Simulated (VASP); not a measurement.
Set up this calculation in VASP 6.6.1, as the native input.

| Item | Value |
| --- | --- |
| Task | single point |
| Functional | PBE |
| Potentials or basis | VASP PAW PBE potentials, release 64 (Li_sv, Ti_sv) |
| Cutoff | 520 eV |
| k mesh | 12 × 12 × 6 |
| Occupations | fermi-dirac, width 0.05 eV |
| Spin | no spin polarisation |
| Further INCAR settings | ALGO = Normal; EDIFF = 1e-07; NBANDS = 14 |

The structure of LiTi lies in POSCAR:

```
LiTi
1.0
    2.2355765700     -1.3268297300      0.0000000000
    2.2355765700      1.3268297300      0.0000000000
   -0.9941912000      0.0000000000      4.4879462700
Li Ti
1 1
Direct
    0.3281259500      0.3281259500      0.2456516200
    0.6718660600      0.6718660600      0.7543493500
```

The cell was built by a generator and needn't be a form met in nature.

One way to write it, as run:

INCAR

```
PREC     = Accurate       # precision mode
ENCUT    = 520            # plane-wave cutoff, eV
EDIFF    = 1E-7           # SCF threshold, eV
ISMEAR   = -1             # smearing method
SIGMA    = 0.05           # smearing width, eV
LREAL    = False          # projectors in reciprocal space
LASPH    = True           # aspherical terms in the spheres
NELM     = 60             # most SCF steps
ALGO     = Normal         # electronic algorithm
ISIF     = 2              # what is computed and relaxed
LWAVE    = False          # write WAVECAR
LCHARG   = True           # write CHGCAR
GGA      = PE             # functional
LELF     = True           # ELF
LVHAR    = True         
NBANDS   = 14             # bands
```

KPOINTS

```
regular mesh
0
Gamma
  12 12 6
```

Potentials or basis: VASP PAW PBE potentials, release 64 (Li_sv, Ti_sv).

Run with:

```sh
$ cat potpaw_PBE.64/Li_sv/POTCAR potpaw_PBE.64/Ti_sv/POTCAR > POTCAR
$ mpirun -np 1 vasp_std > vasp.out
```

Results of the run:

| Quantity | Value |
| --- | --- |
| Largest force | 0.251 eV/Å |
| Band gap on the k mesh | none (metal or under the smearing width) |

Wall time 2.1 min on 1 thread of Intel(R) Xeon(R) Platinum 8375C CPU @ 2.90GHz (Ice Lake) (shared host), peak memory 0.2 GiB.
